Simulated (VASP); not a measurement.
Given:

```
CELL_PARAMETERS angstrom
      1.37757    -2.38602     0.00000
      1.37757     2.38602     0.00000
      0.00000     0.00000     4.34116
ATOMIC_POSITIONS crystal
  Os 0.33333 0.66667 0.25000
  Os 0.66667 0.33333 0.75000
```

The numbers are results of PBE GGA, VASP's PBE PAW potentials (set 64) (plane waves; VASP), not measurements. Numerical set-up: 480 eV cut-off, 18×18×10 Γ-centred mesh, first-order Methfessel-Paxton smearing of 0.10 eV, potentials Os.

Each row applies one change to this cell, which was relaxed at other settings and keeps the small stress of the first row; at a fixed cut-off the stress holds a Pulay part, so it need not integrate to ΔE exactly. Stress is in GPa, positive when the cell is compressed.

| change | ΔE (meV/atom) | σxx | σyy | σzz | largest shear component, with its sign (GPa) | largest force (eV/Å) |
|---|---|---|---|---|---|---|
| none | 0.0 | -0.49 | -0.49 | 1.33 | 0.00 | 0.000 |
| isotropic strain of +0.5 % | ? | ? | ? | ? | ? | ? |
| isotropic strain of -0.5 % | 4.4 | 5.68 | 5.68 | 8.03 | 0.00 | 0.000 |
| isotropic strain of +1.0 % | 15.2 | -11.44 | -11.44 | -10.59 | 0.00 | 0.000 |
| isotropic strain of -1.0 % | 17.4 | 12.35 | 12.35 | 15.28 | 0.00 | 0.000 |
| isotropic strain of +1.5 % | ? | ? | ? | ? | ? | ? |
| isotropic strain of -1.5 % | 39.6 | 19.55 | 19.55 | 23.10 | 0.00 | 0.000 |
| isotropic strain of +2.0 % | 59.2 | -20.73 | -20.73 | -20.72 | 0.00 | 0.000 |
| isotropic strain of -2.0 % | 71.5 | 27.32 | 27.32 | 31.54 | 0.00 | 0.000 |
| isotropic strain of +2.5 % | 91.0 | -24.81 | -24.81 | -25.18 | 0.00 | 0.000 |
| isotropic strain of -2.5 % | 113.7 | 35.70 | 35.70 | 40.62 | 0.00 | 0.000 |
| isotropic strain of +3.0 % | 128.9 | -28.55 | -28.55 | -29.27 | 0.00 | 0.000 |
| isotropic strain of -3.0 % | 166.7 | 44.73 | 44.73 | 50.41 | 0.00 | 0.000 |

### Question
Complete the blanks.

### Answer

- isotropic strain of +0.5 %, ΔE (meV/atom): 3.7
- isotropic strain of +0.5 %, σxx: -6.19
- isotropic strain of +0.5 %, σyy: -6.19
- isotropic strain of +0.5 %, σzz: -4.87
- isotropic strain of +0.5 %, largest shear component, with its sign (GPa): 0.00
- isotropic strain of +0.5 %, largest force (eV/Å): 0.000
- isotropic strain of +1.5 %, ΔE (meV/atom): 33.8
- isotropic strain of +1.5 %, σxx: -16.28
- isotropic strain of +1.5 %, σyy: -16.28
- isotropic strain of +1.5 %, σzz: -15.87
- isotropic strain of +1.5 %, largest shear component, with its sign (GPa): 0.00
- isotropic strain of +1.5 %, largest force (eV/Å): 0.000

Failed runs are left out, and for metals the shear rows, which the mesh's noise covers.

The compound is Os in the hcp structure.
